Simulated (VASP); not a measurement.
# ZrS2 in VASP: further runs

The runs below take ZrS2 through single point, with PBE, HSE06.

All numbers are computed with VASP 6.6.1; they aren't measurements. Logs are shortened: lines on timing, memory, paths and dates and some standing lists are left out, and cuts for length are marked.

## Step 1: The cell of the first run

The cell holds a slab with vacuum, 3 atoms: a = 3.652 Å, b = 3.652 Å, c = 29.000 Å, α = 90.00°, β = 90.00°, γ = 120.00°.

## Step 2: Single point, PBE

INCAR reads:

```
SYSTEM = ZrS2
PREC = Accurate
ENCUT = 520
EDIFF = 1E-7
ISMEAR = 0
SIGMA = 0.01
LREAL = .False.
LASPH = .True.
NELM = 60
ALGO = Normal
ISIF = 2
LWAVE = .False.
LCHARG = .True.
LDIPOL = .True.
IDIPOL = 3
DIPOL = 0.5 0.5 0.500
GGA = PE
LELF = .True.
LVHAR = .True.
LVACPOTAV = .True.
NBANDS = 19
LUSENCCL = .False.
```

KPOINTS reads:

```
Automatic mesh
0
Gamma
  6 6 1
  0 0 0
```

POSCAR reads:

```
ZrS2
1.0
    3.6524430933      0.0000000000      0.0000000000
   -1.8262215466      3.1631085046      0.0000000000
    0.0000000000      0.0000000000     29.0000000000
Zr S
1 2
Direct
    0.0000000000      0.0000000000      0.5000000000
    0.3333333333      0.6666666667      0.5502050020
    0.6666666667      0.3333333333      0.4497949980
```

Potentials or basis: VASP PAW PBE potentials, release 64 (Zr_sv, S).

Launch:

```
> cat potpaw_PBE.64/Zr_sv/POTCAR potpaw_PBE.64/S/POTCAR > POTCAR
> mpirun -np 1 vasp_std > vasp.out
```

OUTCAR:

```text
SYSTEM = ZrS2
   PREC = Accurate
   ENCUT = 520
   EDIFF = 1E-7
   ISMEAR = 0
   LREAL = .False.
   LASPH = .True.
   NELM = 60
   ISIF = 2
   GGA = PE

 ion  position               nearest neighbor table
   1  0.000  0.000  0.500-   2 2.56   3 2.56   2 2.56   3 2.56   3 2.56   2 2.56
   2  0.333  0.667  0.550-   1 2.56   1 2.56   1 2.56
   3  0.667  0.333  0.450-   1 2.56   1 2.56   1 2.56

  LATTYP: Found a hexagonal cell.
 ALAT       =     3.6524430933
 C/A-ratio  =     7.9398909878

  Lattice vectors:

 A1 = (   3.6524430933,   0.0000000000,   0.0000000000)
 A2 = (  -1.8262215466,   3.1631085046,   0.0000000000)
 A3 = (   0.0000000000,   0.0000000000,  29.0000000000)

Analysis of symmetry for initial positions (statically):
=====================================================================
 Subroutine PRICEL returns:
 Original cell was already a primitive cell.

 Routine SETGRP: Setting up the symmetry group for a
 hexagonal supercell.

 Subroutine GETGRP returns: Found 12 space group operations
 (whereof 12 operations were pure point group operations)
 out of a pool of 24 trial point group operations.

The static configuration has the point symmetry D_3d.

Analysis of symmetry for dynamics (positions and initial velocities):
=====================================================================
 Subroutine PRICEL returns:
 Original cell was already a primitive cell.

 Routine SETGRP: Setting up the symmetry group for a
 hexagonal supercell.

 Subroutine GETGRP returns: Found 12 space group operations
 (whereof 12 operations were pure point group operations)
 out of a pool of 24 trial point group operations.

The dynamic configuration has the point symmetry D_3d.

 Subroutine INISYM returns: Found 12 space group operations
 (whereof 12 operations are pure point group operations),
 and found     1 'primitive' translations

----------------------------------------------------------------------------------------

                                     Primitive cell

  volume of cell :     335.0391

  direct lattice vectors                    reciprocal lattice vectors
     3.652443093  0.000000000  0.000000000     0.273789344  0.158072352 -0.000000000
    -1.826221547  3.163108505  0.000000000     0.000000000  0.316144703  0.000000000
     0.000000000  0.000000000 29.000000000     0.000000000 -0.000000000  0.034482759

  length of vectors
     3.652443093  3.652443093 29.000000000     0.316144703  0.316144703  0.034482759

  position of ions in fractional coordinates (direct lattice)
     0.000000000  0.000000000  0.500000000
     0.333333333  0.666666667  0.550205002
     0.666666667  0.333333333  0.449794998

  ion indices of the primitive-cell ions
   primitive index   ion index
                 1           1
                 2           2
                 3           3

----------------------------------------------------------------------------------------

 KPOINTS: Automatic mesh

Automatic generation of k-mesh.
 Grid dimensions read from file:
 generate k-points for:    6    6    1

 Generating k-lattice:

  Cartesian coordinates                     Fractional coordinates (reciprocal lattice)
     0.045631557  0.026345392 -0.000000000     0.166666667  0.000000000  0.000000000
     0.000000000  0.052690784  0.000000000     0.000000000  0.166666667  0.000000000
     0.000000000 -0.000000000  0.034482759     0.000000000  0.000000000  1.000000000

  Length of vectors
     0.052690784  0.052690784  0.034482759

  Shift w.r.t. Gamma in fractional coordinates (k-lattice)
     0.000000000  0.000000000  0.000000000

 Subroutine IBZKPT returns following result:
 ===========================================

 Found      7 irreducible k-points:

 Following reciprocal coordinates:
            Coordinates               Weight
  0.000000  0.000000  0.000000      1.000000
  0.166667  0.000000  0.000000      6.000000
  0.333333  0.000000  0.000000      6.000000
  0.500000  0.000000  0.000000      3.000000
  0.166667  0.166667  0.000000      6.000000
  0.333333  0.166667  0.000000     12.000000
  0.333333  0.333333  0.000000      2.000000
   k-points           NKPTS =      7   k-points in BZ     NKDIM =      7   number of bands    NBANDS=     19
   number of dos      NEDOS =    301   number of ions     NIONS =      3
   total plane-waves  NPLWV = 169344
   dimension x,y,z NGX =    28 NGY =   28 NGZ =  216
   dimension x,y,z NGXF=    56 NGYF=   56 NGZF=  432
   ions per type =               1   2
   NGX,Y,Z   is equivalent  to a cutoff of  12.74, 12.74, 12.38 a.u.
   NGXF,Y,Z  is equivalent  to a cutoff of  25.49, 25.49, 24.76 a.u.
 SYSTEM =  ZrS2
   PREC   = accura    normal or accurate (medium, high low for compatibility)
   ISTART =      0    job   : 0-new  1-cont  2-samecut
   ICHARG =      2    charge: 1-file 2-atom 10-const
   ISPIN  =      1    spin polarized calculation?
   LNONCOLLINEAR =      F non collinear calculations
   LSORBIT =      F    spin-orbit coupling
   LASPH  =      T    aspherical Exc in radial PAW
   ENCUT  =  520.0 eV  38.22 Ry    6.18 a.u.   6.79  6.79 53.92*2*pi/ulx,y,z
   NELM   =     60;   NELMIN=  2; NELMDL= -5     # of ELM steps
   EDIFF  = 0.1E-06   stopping-criterion for ELM
   LREAL  =      F    real-space projection
   EDIFFG = 0.1E-05   stopping-criterion for IOM
   NSW    =      0    number of steps for IOM
   IBRION =     -1    ionic relax: 0-MD 1-quasi-New 2-CG
   NFREE  =      0    steps in history (QN), initial steepest desc. (CG)
   ISIF   =      2    stress and relaxation
   ISYM   =      2    0-nonsym 1-usesym 2-fastsym
   POTIM  = 0.5000    time-step for ionic-motion
   TEBEG  =    0.0;   TEEND  =   0.0 temperature during run
   PSTRESS=    0.0 pullay stress
   NELECT =      24.0000    total number of electrons
   NUPDOWN=      -1.0000    fix difference up-down
   EMIN   =  10.00;   EMAX   =-10.00  energy-range for DOS
   EFERMI =   0.00;   METHOD = LEGACY
   ISMEAR =     0;   SIGMA  =   0.01  broadening in eV -4-tet -1-fermi 0-gaus
   EFERMI_NEDOS =   21; number of points for ismear=-14 and -15
   IALGO  =     38    algorithm
   IMIX   =      4    mixing-type and parameters
     AMIX     =   0.40;   BMIX     =  1.00
     AMIX_MAG =   1.60;   BMIX_MAG =  1.00
  volume/ion in A,a.u.               =     111.68       753.65
  Fermi-wavevector in a.u.,A,eV,Ry     =   0.679903  1.284830  6.289533  0.462268
  Thomas-Fermi vector in A             =   1.758236
   LORBIT       =      0    0 simple, 1 ext, 2 COOP (PROOUT), +10 PAW based schemes
   GGA     = PE    functional components
   LHFCALC =     F    Hartree Fock is set to
   AEXX    =    0.0000 exact exchange contribution
   IVDW    =     0    specifies the selected vdW correction
   LEPSILON=     F    determine dielectric tensor
   LRPA    =     F    only Hartree local field effects (RPA)
 non-spin polarized calculation
 Gauss-broadening in eV      SIGMA  =   0.01
  energy-cutoff  :      520.00
  volume of cell :      335.04
 maximum number of plane-waves:      9057
 NGX is ok and might be reduce to    28
   NGX = 13   NGY = 13   NGZ =107

 number of electron      24.0000001 magnetization

 dipolmoment           0.000000      0.000000      0.000000 electrons x Angstroem

 Free energy of the ion-electron system (eV)
  ---------------------------------------------------
  ext. energy  EPLUGINS =         0.00000000
  ---------------------------------------------------
  free energy    TOTEN  =       -21.41845442 eV

  energy without entropy =      -21.41845442  energy(sigma->0) =      -21.41845442

 E-fermi :  -4.0374     XC(G=0):  -2.2806

 val. band max:       -4.1777148704   @ k =   0.0000   0.0000   0.0000
 cond. band min:      -3.0672325594   @ k =   0.5000   0.0000   0.0000
 fundamental gap:      1.1104823110
 Fermi energy:        -4.0374286672

 k-point     1 :       0.0000    0.0000    0.0000
  band No.  band energies     occupation
      1     -53.0479      2.00000
      2     -31.1151      2.00000
      3     -30.9539      2.00000
      4     -30.9539      2.00000
      5     -16.6054      2.00000
      6     -15.4539      2.00000
      7      -7.9501      2.00000
      8      -6.7968      2.00000
      9      -6.7968      2.00000
     10      -5.0488      2.00000
     11      -4.1777      2.00000
     12      -4.1777      2.00000
     13      -2.4978      0.00000
     14      -2.4978      0.00000
     15      -1.6016      0.00000
     16       1.0587      0.00000
     17       1.0587      0.00000
     18       1.3619      0.00000
     19       1.8284      0.00000

 k-point     2 :       0.1667    0.0000    0.0000
  band No.  band energies     occupation
      1     -53.0429      2.00000
      2     -31.1002      2.00000
      3     -31.0231      2.00000
      4     -30.9688      2.00000
      5     -16.3339      2.00000
      6     -15.4908      2.00000
      7      -7.6191      2.00000
      8      -7.2172      2.00000
      9      -6.6487      2.00000
     10      -5.5813      2.00000
     11      -4.7507      2.00000
     12      -4.6302      2.00000
     13      -2.4953      0.00000
     14      -1.7600      0.00000
     15      -1.2355      0.00000
     16       0.3177      0.00000
     17       0.9497      0.00000
     18       2.0447      0.00000
     19       2.3405      0.00000

 k-point     3 :       0.3333    0.0000    0.0000
  band No.  band energies     occupation
      1     -53.0328      2.00000
      2     -31.1593      2.00000
      3     -31.0691      2.00000
      4     -30.9984      2.00000
      5     -15.8306      2.00000
      6     -15.4686      2.00000
      7      -7.8175      2.00000
      8      -7.1794      2.00000
      9      -6.5735      2.00000
     10      -6.5301      2.00000
     11      -5.1336      2.00000
     12      -4.9917      2.00000
     13      -2.8858      0.00000
     14      -1.0099      0.00000
     15      -0.7014      0.00000
     16       1.0371      0.00000
     17       1.1778      0.00000
     18       2.7329      0.00000
     19       3.4585      0.00000

 k-point     4 :       0.5000    0.0000    0.0000
  band No.  band energies     occupation
      1     -53.0278      2.00000
      2     -31.2252      2.00000
      3     -31.0539      2.00000
      4     -31.0131      2.00000
      5     -15.7637      2.00000
      6     -15.2280      2.00000
      7      -8.4431      2.00000
      8      -6.9337      2.00000
      9      -6.5895      2.00000
     10      -6.4598      2.00000
     11      -5.3583      2.00000
     12      -5.1037      2.00000
     13      -3.0672      0.00000
     14      -0.7480      0.00000
     15      -0.4301      0.00000
     16       1.4424      0.00000
     17       2.1768      0.00000
     18       2.2656      0.00000
     19       3.0291      0.00000

 k-point     5 :       0.1667    0.1667    0.0000
  band No.  band energies     occupation
      1     -53.0353      2.00000
      2     -31.1119      2.00000
      3     -31.0779      2.00000
      4     -31.0041      2.00000
      5     -15.9055      2.00000
      6     -15.5363      2.00000
      7      -7.4232      2.00000
      8      -7.2167      2.00000
      9      -6.8642      2.00000
     10      -6.1258      2.00000
     11      -5.7160      2.00000
     12      -4.6888      2.00000
     13      -2.0844      0.00000
     14      -1.8166      0.00000
     15      -0.6278      0.00000
     16       0.4159      0.00000
     17       0.9210      0.00000
     18       2.9433      0.00000
     19       3.1657      0.00000

 k-point     6 :       0.3333    0.1667    0.0000
  band No.  band energies     occupation
      1     -53.0278      2.00000
      2     -31.1898      2.00000
      3     -31.0564      2.00000
      4     -31.0476      2.00000
      5     -15.6386      2.00000
      6     -15.3676      2.00000
      7      -7.9879      2.00000
      8      -7.2892      2.00000
      9      -6.5085      2.00000
     10      -6.2413      2.00000
     11      -5.9925      2.00000
     12      -5.3105      2.00000
     13      -2.2947      0.00000
     14      -1.1055      0.00000
     15      -0.6016      0.00000
     16       0.7686      0.00000
     17       1.9340      0.00000
     18       3.3298      0.00000
     19       3.8167      0.00000

 k-point     7 :       0.3333    0.3333    0.0000
  band No.  band energies     occupation
      1     -53.0253      2.00000
      2     -31.1404      2.00000
      3     -31.1404      2.00000
      4     -31.0471      2.00000
      5     -15.4295      2.00000
      6     -15.4295      2.00000
      7      -7.4250      2.00000
      8      -7.4250      2.00000
      9      -7.2841      2.00000
     10      -6.0217      2.00000
     11      -6.0217      2.00000
     12      -5.7541      2.00000
     13      -1.7499      0.00000
     14      -1.0062      0.00000
     15      -1.0062      0.00000
     16       1.1771      0.00000
     17       1.1771      0.00000
     18       4.4424      0.00000
     19       4.9126      0.00000

------------------------ aborting loop because EDIFF is reached ----------------------------------------

 vacuum level on the upper side and lower side of the slab       (xc-potential included)        -0.099        -0.099

  FORCE on cell =-STRESS in cart. coord.  units (eV):
  Direction    XX          YY          ZZ          XY          YZ          ZX
  --------------------------------------------------------------------------------------
  -------------------------------------------------------------------------------------
  Total        0.7781168      0.7781168      0.2142217      0.0000000     -0.0000000     -0.0000000
  in kB        3.7210012      3.7210012      1.0244211      0.0000000     -0.0000000     -0.0000000
  external PRESSURE =       2.8221412 kB  Pullay stress =       0.0000000 kB

 VOLUME and BASIS-vectors are now :
 -----------------------------------------------------------------------------
  energy-cutoff  :      520.00
  volume of cell :      335.04
      direct lattice vectors                 reciprocal lattice vectors
     3.652443093  0.000000000  0.000000000     0.273789344  0.158072352 -0.000000000
    -1.826221547  3.163108505  0.000000000     0.000000000  0.316144703  0.000000000
     0.000000000  0.000000000 29.000000000     0.000000000 -0.000000000  0.034482759

 POSITION                                       TOTAL-FORCE (eV/Angst)
 -----------------------------------------------------------------------------------
      0.00000      0.00000     14.50000        -0.000000      0.000000      0.000000
     -0.00000      2.10874     15.95595        -0.000000     -0.000000      0.082084
      1.82622      1.05437     13.04405         0.000000      0.000000     -0.082084
 -----------------------------------------------------------------------------------
    total drift:                                0.000000      0.000000     -0.000000

  FREE ENERGIE OF THE ION-ELECTRON SYSTEM (eV)
  ---------------------------------------------------
  free  energy   TOTEN  =       -21.4184544190 eV

  energy  without entropy=      -21.4184544190  energy(sigma->0) =      -21.41845442

 vacuum level on the upper side and lower side of the slab         2.218         2.218
```

It took 16 s on 1 × NVIDIA H100 80GB with 1 thread of AMD EPYC 7R13 (Zen 3), shared host; peak memory 1.4 GiB.

Results:

```
Free energy                            : -21.4185 eV
Largest force                          : 0.082 eV/Å
Band gap on the k mesh                 : 1.11 eV (least direct gap 1.68 eV)
Ionisation potential of the upper face : 6.40 eV
```

Forces on the atoms (eV/Å):
```
Zr   0.000  0.000  0.000
S    0.000  0.000  0.082
S    0.000  0.000 -0.082
```

(Part 1 of 2 ends here.)
